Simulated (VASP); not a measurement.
# PdS2 in VASP: further runs, part 2 of 2

VASP 6.6.1.

### 4 Single point, PBE

This run uses another cell than the first one, of 133.57 Å³/atom, 1.041 times its volume.

INCAR reads:

```
SYSTEM = PdS2
PREC = Accurate ; ENCUT = 520
EDIFF = 1E-6 ; ISMEAR = 1
SIGMA = 0.2 ; LREAL = .FALSE.
LASPH = .TRUE. ; NELM = 100
ALGO = Normal ; ISIF = 2
LWAVE = .FALSE. ; LCHARG = .TRUE.
LDIPOL = .TRUE. ; IDIPOL = 3
DIPOL = 0.5 0.5 0.333 ; GGA = PE
LELF = .TRUE. ; LVHAR = .TRUE.
LVACPOTAV = .TRUE. ; NBANDS = 18
```

KPOINTS reads:

```
regular mesh
0
G
  12 12 1
  0 0 0
```

POSCAR reads:

```
PdS2
1.0
    3.9468120658      0.0000000000      0.0000000000
   -1.9734060329      3.3841975376      0.0000000000
    0.0000000000      0.0000000000     30.0000000000
Pd S
1 2
Direct
    0.3113460994      0.6226921987      0.3333333333
    0.6776602836      0.3553205673      0.3680013497
    0.6776602836      0.3553205673      0.2986653170
```

Potentials or basis: VASP PAW PBE potentials, release 64 (Pd, S).

On the command line:

```bash
> cat potpaw_PBE.64/Pd/POTCAR potpaw_PBE.64/S/POTCAR > POTCAR
> mpirun -np 1 vasp_std > vasp.out
```

OUTCAR:

```text
SYSTEM = PdS2
   PREC = Accurate
   ENCUT = 520
   EDIFF = 1E-6
   ISMEAR = 1
   LREAL = .FALSE.
   LASPH = .TRUE.
   NELM = 100
   ISIF = 2
   GGA = PE

 ion  position               nearest neighbor table
   1  0.311  0.623  0.333-   3 2.41   3 2.41   2 2.41   2 2.41   3 2.69   2 2.69
   2  0.678  0.355  0.368-   3 2.08   1 2.41   1 2.41   1 2.69
   3  0.678  0.355  0.299-   2 2.08   1 2.41   1 2.41   1 2.69

  Warning from LATTYP: Monoclinic adjustment (A1->A3, A2->A1, A3->A2)!
  LATTYP: Found a base centered orthorhombic cell.
 ALAT       =     3.9468120658
 B/A-ratio  =     1.7149017897
 C/A-ratio  =     7.6010713203

  Lattice vectors:

 A1 = (   1.9734060329,  -3.3841975376,   0.0000000000)
 A2 = (   1.9734060329,   3.3841975376,   0.0000000000)
 A3 = (   0.0000000000,   0.0000000000,  30.0000000000)

Analysis of symmetry for initial positions (statically):
=====================================================================
 Subroutine PRICEL returns:
 Original cell was already a primitive cell.

 Routine SETGRP: Setting up the symmetry group for a
 base centered orthorhombic supercell.

 Subroutine GETGRP returns: Found  4 space group operations
 (whereof  2 operations were pure point group operations)
 out of a pool of  8 trial point group operations.

The static configuration has the point symmetry C_1h.
 The point group associated with its full space group is C_2v.

Analysis of symmetry for dynamics (positions and initial velocities):
=====================================================================
 Subroutine PRICEL returns:
 Original cell was already a primitive cell.

 Routine SETGRP: Setting up the symmetry group for a
 base centered orthorhombic supercell.

 Subroutine GETGRP returns: Found  4 space group operations
 (whereof  2 operations were pure point group operations)
[... 121 lines left out ...]
   EFERMI_NEDOS =   21; number of points for ismear=-14 and -15
   IALGO  =     38    algorithm
   IMIX   =      4    mixing-type and parameters
     AMIX     =   0.40;   BMIX     =  1.00
     AMIX_MAG =   1.60;   BMIX_MAG =  1.00
  volume/ion in A,a.u.               =     133.57       901.36
  Fermi-wavevector in a.u.,A,eV,Ry     =   0.622216  1.175818  5.267535  0.387153
  Thomas-Fermi vector in A             =   1.681994
   LORBIT       =      0    0 simple, 1 ext, 2 COOP (PROOUT), +10 PAW based schemes
   GGA     = PE    functional components
   LHFCALC =     F    Hartree Fock is set to
   AEXX    =    0.0000 exact exchange contribution
   IVDW    =     0    specifies the selected vdW correction
   LEPSILON=     F    determine dielectric tensor
   LRPA    =     F    only Hartree local field effects (RPA)
 non-spin polarized calculation
 Methfessel and Paxton  Order N= 1 SIGMA  =   0.20
  energy-cutoff  :      520.00
  volume of cell :      400.70
 maximum number of plane-waves:     10873
 NGX is ok and might be reduce to    30
   NGX = 15   NGY = 15   NGZ =111

 dipolmoment           0.000000      0.000000     -0.000005 electrons x Angstroem

 number of electron      22.0000004 magnetization

 dipolmoment           0.000000      0.000000      0.000003 electrons x Angstroem

 Free energy of the ion-electron system (eV)
  ---------------------------------------------------
  ext. energy  EPLUGINS =         0.00000000
  ---------------------------------------------------
  free energy    TOTEN  =       -13.30171820 eV

  energy without entropy =      -13.30287062  energy(sigma->0) =      -13.30210234

 E-fermi :  -2.7436     XC(G=0):  -1.8757

 val. band max:       -2.8304804481   @ k =   0.0833  -0.0000   0.0000
 cond. band min:      -2.7312384965   @ k =  -0.3333   0.1667   0.0000
 fundamental gap:      0.0992419516
 Fermi energy:        -2.7435729637

 k-point     1 :       0.0000    0.0000    0.0000
  band No.  band energies     occupation
      1     -19.2168      2.00000
      2     -14.6345      2.00000
      3      -8.9810      2.00000
      4      -8.7250      2.00000
      5      -8.4680      2.00000
      6      -7.3247      2.00000
[... 481 lines left out ...]
      5      -7.8406      2.00000
      6      -7.3513      2.00000
[... 10 lines left out ...]
     17       4.1955      0.00000
     18       4.4307      0.00000

 [... further k-points ...]
[... 5 lines left out ...]
  --------------------------------------------------------------------------------------
  -------------------------------------------------------------------------------------
  Total        0.2174266     -0.0760290     -0.2932424      0.0000000      0.0000000      0.0000000
  in kB        0.8693603     -0.3039951     -1.1725031      0.0000000      0.0000000      0.0000000
  external PRESSURE =      -0.2023793 kB  Pullay stress =       0.0000000 kB

 VOLUME and BASIS-vectors are now :
 -----------------------------------------------------------------------------
  energy-cutoff  :      520.00
  volume of cell :      400.70
      direct lattice vectors                 reciprocal lattice vectors
     3.946812066  0.000000000  0.000000000     0.253369044  0.147745513  0.000000000
    -1.973406033  3.384197538  0.000000000     0.000000000  0.295491025  0.000000000
     0.000000000  0.000000000 30.000000000     0.000000000  0.000000000  0.033333333

 POSITION                                       TOTAL-FORCE (eV/Angst)
 -----------------------------------------------------------------------------------
      0.00000      2.10731     10.00000         0.000000     -0.006517      0.000000
      1.97341      1.20247     11.04004         0.000000      0.003258     -0.129486
      1.97341      1.20247      8.95996         0.000000      0.003258      0.129486
 -----------------------------------------------------------------------------------
    total drift:                                0.000000      0.000115     -0.000014

  FREE ENERGIE OF THE ION-ELECTRON SYSTEM (eV)
  ---------------------------------------------------
  free  energy   TOTEN  =       -13.3017181982 eV

  energy  without entropy=      -13.3028706216  energy(sigma->0) =      -13.30210234

 vacuum level on the upper side and lower side of the slab         1.501         1.501
```

OSZICAR:

```text
N       E                     dE             d eps       ncg     rms          rms(c)
DAV:   1     0.174616235950E+03    0.17462E+03   -0.65974E+03  1548   0.832E+02
DAV:   2     0.832863336875E+01   -0.16629E+03   -0.15599E+03  2462   0.159E+02
DAV:   3    -0.130794232292E+02   -0.21408E+02   -0.21125E+02  1970   0.700E+01
[... 16 lines left out ...]
DAV:  20    -0.133017119521E+02   -0.13610E-04   -0.83741E-07  1540   0.344E-03    0.860E-04
DAV:  21    -0.133017133605E+02   -0.14084E-05   -0.36650E-08  1850   0.985E-04    0.738E-04
DAV:  22    -0.133017165978E+02   -0.32373E-05   -0.86758E-08  1420   0.105E-03    0.310E-04
DAV:  23    -0.133017179138E+02   -0.13160E-05   -0.20468E-08  1572   0.815E-04    0.186E-04
DAV:  24    -0.133017181982E+02   -0.28445E-06   -0.28554E-09  1610   0.251E-04
   1 F= -.13301718E+02 E0= -.13302102E+02  d E =0.115242E-02
```

stdout:

```text
POSCAR found type information on POSCAR PdS
 POSCAR found :  2 types and       3 ions
 scaLAPACK will be used
 LDA part: xc-table for (Slater+PW92), standard interpolation
 POSCAR, INCAR and KPOINTS ok, starting setup
 FFT: planning ... GRIDC
 FFT: planning ... GRID_SOFT
 FFT: planning ... GRID
 WAVECAR not read
 entering main loop
 -----------------------------------------------------------------------------
|                                                                             |
|           W    W    AA    RRRRR   N    N  II  N    N   GGGG   !!!           |
|           W    W   A  A   R    R  NN   N  II  NN   N  G    G  !!!           |
|           W    W  A    A  R    R  N N  N  II  N N  N  G       !!!           |
|           W WW W  AAAAAA  RRRRR   N  N N  II  N  N N  G  GGG   !            |
|           WW  WW  A    A  R   R   N   NN  II  N   NN  G    G                |
|           W    W  A    A  R    R  N    N  II  N    N   GGGG   !!!           |
|                                                                             |
|     Did not find any points to average over, which means that no vacuum     |
|     field-free region was found. Please increase the size of  your cell     |
|     in the dimension of the dipole correction to obtain accurate            |
|     workfunction values.                                                    |
|                                                                             |
 -----------------------------------------------------------------------------
```

Run time: 9 min. Hardware: 1 thread of Intel Xeon Platinum 8259CL at 2.50GHz (Skylake/Cascade Lake), shared host; peak memory 0.67 GiB.

What came out:

```
Free energy            : -13.3017 eV
Largest force          : 0.130 eV/Å
Band gap on the k mesh : zero (band 11 reaches -2.69 eV, above the bottom of band 12 at -2.73 eV)
```

Forces in eV/Å, atoms in the order of the input:
```
Pd   0.000 -0.007  0.000
S    0.000  0.003 -0.129
S    0.000  0.003  0.129
```

Levels at points of the mesh, in eV from the Fermi level:
| k point | band 8 | band 9 | band 10 | band 11 | band 12 | band 13 | band 14 | band 15 |
| --- | --- | --- | --- | --- | --- | --- | --- | --- |
| (0.00, 0.00, 0.00) | -1.93 | -0.49 | -0.38 | 0.06 | 0.77 | 1.27 | 1.79 | 3.90 |
| (0.50, 0.00, 0.00) | -2.88 | -2.51 | -2.04 | -1.53 | 0.55 | 2.52 | 3.98 | 5.70 |
| (0.00, 0.50, 0.00) | -2.50 | -2.05 | -1.56 | -1.34 | 1.21 | 2.24 | 3.70 | 5.61 |

### 5 Overview

| cell | gap on the mesh (eV) | largest force (eV/Å) |
| --- | --- | --- |
| a = 3.908, b = 3.820, c = 30.000 Å, angles 90.0, 90.0, 120.8°, 3 atoms | none | 0.12 |
| a = 3.908, b = 3.878, c = 30.000 Å, angles 90.0, 90.0, 120.2°, 3 atoms | none | 0.12 |
| a = 3.947, b = 3.918, c = 30.000 Å, angles 90.0, 90.0, 120.2°, 3 atoms | none | 0.13 |

Alike in all rows: task single point; level PBE; potentials or basis VASP PAW PBE potentials, release 64 (Pd, S); no spin polarisation; k mesh 12 × 12 × 1; cutoff (eV) 520; smearing methfessel-paxton 0.2 eV.

Absolute energies hang on the potentials; compare differences alone.
